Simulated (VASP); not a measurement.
# Cs2NaYBr6 (Fm-3m) in VASP: single point with r2SCAN

Aim: the single point of Cs2NaYBr6 with r2SCAN.

Everything below comes from runs of VASP 6.6.1. Logs are shortened: lines on timing, memory, paths and dates and some standing lists are left out, and cuts for length are marked.

**1. The cell of the first run**

Symmetry: Fm-3m, No. 225, cubic system. The conventional cell has a = 11.081 Å, b = 11.081 Å, c = 11.081 Å, α = 90.00°, β = 90.00°, γ = 90.00°. Within 5.1 Å of Cs (site symmetry -43m) lie 12 Br at 3.92 Å and 4 Y at 4.80 Å and 4 Na at 4.80 Å. Within 3.6 Å of Y (site symmetry m-3m) lie 6 Br at 2.70 Å. Br (site symmetry 4mm) has 1 Y at 2.70 Å and 1 Na at 2.84 Å within 3.6 Å. Within 3.7 Å of Na (site symmetry m-3m) lie 6 Br at 2.84 Å.

**2. Single point, r2SCAN**

File POSCAR:

```
Cs2NaYBr6
1.0
    0.0000000000      5.5404790000      5.5404790000
    5.5404790000      0.0000000000      5.5404790000
    5.5404790000      5.5404790000      0.0000000000
Cs Y Br Na
2 1 6 1
Direct
    0.2500000000      0.2500000000      0.2500000000
    0.7500000000      0.7500000000      0.7500000000
    0.0000000000      0.0000000000      0.0000000000
    0.7561000000      0.2439000000      0.2439000000
    0.2439000000      0.7561000000      0.2439000000
    0.2439000000      0.7561000000      0.7561000000
    0.7561000000      0.2439000000      0.7561000000
    0.2439000000      0.2439000000      0.7561000000
    0.7561000000      0.7561000000      0.2439000000
    0.5000000000      0.5000000000      0.5000000000
```

File INCAR.step1:

```
SYSTEM = Cs2NaYBr6
PREC = Accurate ; ENCUT = 520
ISMEAR = -1 ; SIGMA = 0.1
LREAL = .False. ; LASPH = .True.
NELM = 60 ; NBANDS = 50
GGA = PE ; ALGO = Normal
EDIFF = 1E-4 ; LWAVE = .True.
LCHARG = .False.
```

File INCAR.step2:

```
SYSTEM = Cs2NaYBr6
PREC = Accurate ; ENCUT = 520
EDIFF = 1E-6 ; ISMEAR = -1
SIGMA = 0.1 ; LREAL = .False.
LASPH = .True. ; NELM = 60
ALGO = Normal ; ISIF = 2
LWAVE = .False. ; LCHARG = .False.
METAGGA = R2SCAN ; LMIXTAU = .True.
NBANDS = 50 ; ISTART = 1
```

File KPOINTS:

```
regular mesh
0
Gamma
  4 4 4
  0 0 0
```

Potentials or basis: VASP PAW PBE potentials, release 64 (Cs_sv, Y_sv, Br, Na_pv).

Run with:

```bash
$ cat potpaw_PBE.64/Cs_sv/POTCAR potpaw_PBE.64/Y_sv/POTCAR potpaw_PBE.64/Br/POTCAR potpaw_PBE.64/Na_pv/POTCAR > POTCAR
$ cp INCAR.step1 INCAR
$ mpirun -np 1 vasp_std > vasp.out
$ cp INCAR.step2 INCAR
$ mpirun -np 1 vasp_std > vasp.out
```

OUTCAR:

```text
SYSTEM = Cs2NaYBr6
   PREC = Accurate
   ENCUT = 520
   EDIFF = 1E-6
   ISMEAR = -1
   LREAL = .False.
   LASPH = .True.
   NELM = 60
   ISIF = 2
   METAGGA = R2SCAN
   ISTART = 1

 ion  position               nearest neighbor table
   1  0.250  0.250  0.250-
   2  0.750  0.750  0.750-
   3  0.000  0.000  0.000-   4 2.70   5 2.70   6 2.70   7 2.70   8 2.70   9 2.70
   4  0.756  0.244  0.244-   3 2.70
   5  0.244  0.756  0.244-   3 2.70
   6  0.244  0.756  0.756-   3 2.70
   7  0.756  0.244  0.756-   3 2.70
   8  0.244  0.244  0.756-   3 2.70
   9  0.756  0.756  0.244-   3 2.70
  10  0.500  0.500  0.500-

  LATTYP: Found a face centered cubic cell.
 ALAT       =    11.0809580000

  Lattice vectors:

 A1 = (   0.0000000000,   5.5404790000,   5.5404790000)
 A2 = (   5.5404790000,   0.0000000000,   5.5404790000)
 A3 = (   5.5404790000,   5.5404790000,   0.0000000000)

Analysis of symmetry for initial positions (statically):
=====================================================================
 Subroutine PRICEL returns:
 Original cell was already a primitive cell.

 Routine SETGRP: Setting up the symmetry group for a
 face centered cubic supercell.

 Subroutine GETGRP returns: Found 48 space group operations
 (whereof 48 operations were pure point group operations)
 out of a pool of 48 trial point group operations.

The static configuration has the point symmetry O_h .

Analysis of symmetry for dynamics (positions and initial velocities):
=====================================================================
 Subroutine PRICEL returns:
 Original cell was already a primitive cell.

 Routine SETGRP: Setting up the symmetry group for a
 face centered cubic supercell.

 Subroutine GETGRP returns: Found 48 space group operations
 (whereof 48 operations were pure point group operations)
 out of a pool of 48 trial point group operations.

The dynamic configuration has the point symmetry O_h .

 Subroutine INISYM returns: Found 48 space group operations
 (whereof 48 operations are pure point group operations),
 and found     1 'primitive' translations

----------------------------------------------------------------------------------------

                                     Primitive cell

  volume of cell :     340.1511

  direct lattice vectors                    reciprocal lattice vectors
     0.000000000  5.540479000  5.540479000    -0.090244905  0.090244905  0.090244905
     5.540479000  0.000000000  5.540479000     0.090244905 -0.090244905  0.090244905
     5.540479000  5.540479000  0.000000000     0.090244905  0.090244905 -0.090244905

  length of vectors
     7.835420544  7.835420544  7.835420544     0.156308760  0.156308760  0.156308760

  position of ions in fractional coordinates (direct lattice)
     0.250000000  0.250000000  0.250000000
     0.750000000  0.750000000  0.750000000
     0.000000000  0.000000000  0.000000000
     0.756100000  0.243900000  0.243900000
     0.243900000  0.756100000  0.243900000
     0.243900000  0.756100000  0.756100000
     0.756100000  0.243900000  0.756100000
     0.243900000  0.243900000  0.756100000
     0.756100000  0.756100000  0.243900000
     0.500000000  0.500000000  0.500000000

  ion indices of the primitive-cell ions
   primitive index   ion index
                 1           1
                 2           2
                 3           3
                 4           4
                 5           5
                 6           6
                 7           7
                 8           8
                 9           9
                10          10

----------------------------------------------------------------------------------------

 KPOINTS: regular mesh

Automatic generation of k-mesh.
 Grid dimensions read from file:
 generate k-points for:    4    4    4

 Generating k-lattice:

  Cartesian coordinates                     Fractional coordinates (reciprocal lattice)
    -0.022561226  0.022561226  0.022561226     0.250000000  0.000000000  0.000000000
     0.022561226 -0.022561226  0.022561226     0.000000000  0.250000000  0.000000000
     0.022561226  0.022561226 -0.022561226     0.000000000  0.000000000  0.250000000

  Length of vectors
     0.039077190  0.039077190  0.039077190

  Shift w.r.t. Gamma in fractional coordinates (k-lattice)
     0.000000000  0.000000000  0.000000000

 Subroutine IBZKPT returns following result:
 ===========================================

 Found      8 irreducible k-points:

 Following reciprocal coordinates:
            Coordinates               Weight
  0.000000  0.000000  0.000000      1.000000
  0.250000  0.000000  0.000000      8.000000
  0.500000  0.000000  0.000000      4.000000
  0.250000  0.250000  0.000000      6.000000
  0.500000  0.250000  0.000000     24.000000
 -0.250000  0.250000  0.000000     12.000000
  0.500000  0.500000  0.000000      3.000000
 -0.250000  0.500000  0.250000      6.000000
   k-points           NKPTS =      8   k-points in BZ     NKDIM =      8   number of bands    NBANDS=     50
   number of dos      NEDOS =    301   number of ions     NIONS =     10
   total plane-waves  NPLWV = 216000
   dimension x,y,z NGX =    60 NGY =   60 NGZ =   60
   dimension x,y,z NGXF=   120 NGYF=  120 NGZF=  120
   ions per type =               2   1   6   1
   NGX,Y,Z   is equivalent  to a cutoff of  12.73, 12.73, 12.73 a.u.
   NGXF,Y,Z  is equivalent  to a cutoff of  25.46, 25.46, 25.46 a.u.
 SYSTEM =  Cs2NaYBr6
   PREC   = accura    normal or accurate (medium, high low for compatibility)
   ISTART =      1    job   : 0-new  1-cont  2-samecut
   ICHARG =      0    charge: 1-file 2-atom 10-const
   ISPIN  =      1    spin polarized calculation?
   LNONCOLLINEAR =      F non collinear calculations
   LSORBIT =      F    spin-orbit coupling
   LASPH  =      T    aspherical Exc in radial PAW
   ENCUT  =  520.0 eV  38.22 Ry    6.18 a.u.  14.57 14.57 14.57*2*pi/ulx,y,z
   NELM   =     60;   NELMIN=  2; NELMDL=  0     # of ELM steps
   EDIFF  = 0.1E-05   stopping-criterion for ELM
   LREAL  =      F    real-space projection
   EDIFFG = 0.1E-04   stopping-criterion for IOM
   NSW    =      0    number of steps for IOM
   IBRION =     -1    ionic relax: 0-MD 1-quasi-New 2-CG
   NFREE  =      0    steps in history (QN), initial steepest desc. (CG)
   ISIF   =      2    stress and relaxation
   ISYM   =      2    0-nonsym 1-usesym 2-fastsym
   POTIM  = 0.5000    time-step for ionic-motion
   TEBEG  =    0.0;   TEEND  =   0.0 temperature during run
   PSTRESS=    0.0 pullay stress
   NELECT =      78.0000    total number of electrons
   NUPDOWN=      -1.0000    fix difference up-down
   EMIN   =  10.00;   EMAX   =-10.00  energy-range for DOS
   EFERMI =   0.00;   METHOD = LEGACY
   ISMEAR =    -1;   SIGMA  =   0.10  broadening in eV -4-tet -1-fermi 0-gaus
   EFERMI_NEDOS =   21; number of points for ismear=-14 and -15
   IALGO  =     38    algorithm
   IMIX   =      4    mixing-type and parameters
     AMIX     =   0.40;   BMIX     =  1.00
     AMIX_MAG =   1.60;   BMIX_MAG =  1.00
  volume/ion in A,a.u.               =      34.02       229.55
  Fermi-wavevector in a.u.,A,eV,Ry     =   1.002034  1.893569 13.661226  1.004072
  Thomas-Fermi vector in A             =   2.134495
   LORBIT       =      0    0 simple, 1 ext, 2 COOP (PROOUT), +10 PAW based schemes
   METAGGA = R2SCAN    functional components
   LHFCALC =     F    Hartree Fock is set to
   AEXX    =    0.0000 exact exchange contribution
   IVDW    =     0    specifies the selected vdW correction
   LEPSILON=     F    determine dielectric tensor
   LRPA    =     F    only Hartree local field effects (RPA)
 non-spin polarized calculation
  energy-cutoff  :      520.00
  volume of cell :      340.15
 maximum number of plane-waves:      9257
 NGX is ok and might be reduce to    60
   NGX = 29   NGY = 29   NGZ = 29

 number of electron      78.0000007 magnetization

 Free energy of the ion-electron system (eV)
  ---------------------------------------------------
  ext. energy  EPLUGINS =         0.00000000
  ---------------------------------------------------
  free energy    TOTEN  =      -174.40365894 eV

  energy without entropy =     -174.40365894  energy(sigma->0) =     -174.40365894

 E-fermi :   1.7464     XC(G=0):  -8.4865

 val. band max:       -0.6197369466   @ k =   0.0000   0.0000   0.0000
 cond. band min:       4.2342685358   @ k =   0.0000   0.0000   0.0000
 fundamental gap:      4.8540054824
 Fermi energy:         1.7464082327

 k-point     1 :       0.0000    0.0000    0.0000
  band No.  band energies     occupation
      1     -42.8388      2.00000
      2     -23.1453      2.00000
      3     -23.1449      2.00000
      4     -23.1449      2.00000
      5     -22.2783      2.00000
      6     -22.2783      2.00000
[... 42 lines left out ...]
     49       6.4933      0.00000
     50       6.6673      0.00000

 k-point     2 :       0.2500    0.0000    0.0000
  band No.  band energies     occupation
      1     -42.8388      2.00000
      2     -23.1453      2.00000
      3     -23.1449      2.00000
      4     -23.1449      2.00000
      5     -22.2784      2.00000
      6     -22.2783      2.00000
[... 42 lines left out ...]
     49       6.9428      0.00000
     50       7.0939      0.00000

 k-point     3 :       0.5000    0.0000    0.0000
  band No.  band energies     occupation
      1     -42.8388      2.00000
      2     -23.1453      2.00000
      3     -23.1449      2.00000
      4     -23.1449      2.00000
      5     -22.2786      2.00000
      6     -22.2783      2.00000
[... 254 lines left out ...]
     49       7.2565      0.00000
     50       7.5399      0.00000

 k-point     8 :      -0.2500    0.5000    0.2500
  band No.  band energies     occupation
      1     -42.8388      2.00000
      2     -23.1453      2.00000
      3     -23.1449      2.00000
      4     -23.1449      2.00000
      5     -22.2784      2.00000
      6     -22.2784      2.00000
[... 42 lines left out ...]
     49       7.1994      0.00000
     50       7.3496      0.00000

------------------------ aborting loop because EDIFF is reached ----------------------------------------

  FORCE on cell =-STRESS in cart. coord.  units (eV):
  Direction    XX          YY          ZZ          XY          YZ          ZX
  --------------------------------------------------------------------------------------
  -------------------------------------------------------------------------------------
  Total        4.6543246      4.6543246      4.6543246      0.0000000     -0.0000000     -0.0000000
  in kB       21.9227642     21.9227642     21.9227642      0.0000000     -0.0000000     -0.0000000
  external PRESSURE =      21.9227642 kB  Pullay stress =       0.0000000 kB

 VOLUME and BASIS-vectors are now :
 -----------------------------------------------------------------------------
  energy-cutoff  :      520.00
  volume of cell :      340.15
      direct lattice vectors                 reciprocal lattice vectors
     0.000000000  5.540479000  5.540479000    -0.090244905  0.090244905  0.090244905
     5.540479000  0.000000000  5.540479000     0.090244905 -0.090244905  0.090244905
     5.540479000  5.540479000  0.000000000     0.090244905  0.090244905 -0.090244905

 POSITION                                       TOTAL-FORCE (eV/Angst)
 -----------------------------------------------------------------------------------
      2.77024      2.77024      2.77024         0.000000      0.000000      0.000000
      8.31072      8.31072      8.31072        -0.000000      0.000000     -0.000000
      0.00000      0.00000      0.00000        -0.000000      0.000000      0.000000
      2.70265      5.54048      5.54048         0.537774      0.000000      0.000000
      5.54048      2.70265      5.54048        -0.000000      0.537774      0.000000
      8.37831      5.54048      5.54048        -0.537774      0.000000      0.000000
      5.54048      8.37831      5.54048        -0.000000     -0.537774      0.000000
      5.54048      5.54048      2.70265        -0.000000      0.000000      0.537774
      5.54048      5.54048      8.37831        -0.000000      0.000000     -0.537774
      5.54048      5.54048      5.54048        -0.000000      0.000000      0.000000
 -----------------------------------------------------------------------------------
    total drift:                               -0.000000     -0.000000      0.000000

  FREE ENERGIE OF THE ION-ELECTRON SYSTEM (eV)
  ---------------------------------------------------
  free  energy   TOTEN  =      -174.4036589424 eV

  energy  without entropy=     -174.4036589422  energy(sigma->0) =     -174.40365894
```

It took 19 min on 1 thread of Intel Xeon Platinum 8488C (Sapphire Rapids), shared host; peak memory 0.64 GiB.

Results:

- Free energy: -174.4037 eV
- Pressure: 2.2 GPa
- Largest force: 0.538 eV/Å
- Band gap on the k mesh: 4.85 eV

Forces on the atoms (eV/Å):
```
Cs   0.000  0.000  0.000
Cs   0.000  0.000  0.000
Y    0.000  0.000  0.000
Br   0.538  0.000  0.000
Br   0.000  0.538  0.000
Br  -0.538  0.000  0.000
Br   0.000 -0.538  0.000
Br   0.000  0.000  0.538
Br   0.000  0.000 -0.538
Na   0.000  0.000  0.000
```

Levels at points of the mesh, in eV from the valence-band top:
```csv
k point,band 37,band 38,band 39,band 40,band 41,band 42
"(0.00, 0.00, 0.00)",0.00,0.00,0.00,4.85,4.85,4.85
"(0.50, 0.00, 0.00)",-0.34,-0.34,-0.29,5.07,5.17,5.17
"(0.50, 0.50, 0.00)",-0.47,-0.47,-0.02,4.94,5.52,5.52
```

Caveat: the PAW data sets were made with another functional, which shifts forces and pressure a little; spin-orbit coupling is left out, which moves the levels of the heavy elements. A k mesh can miss the band edges.
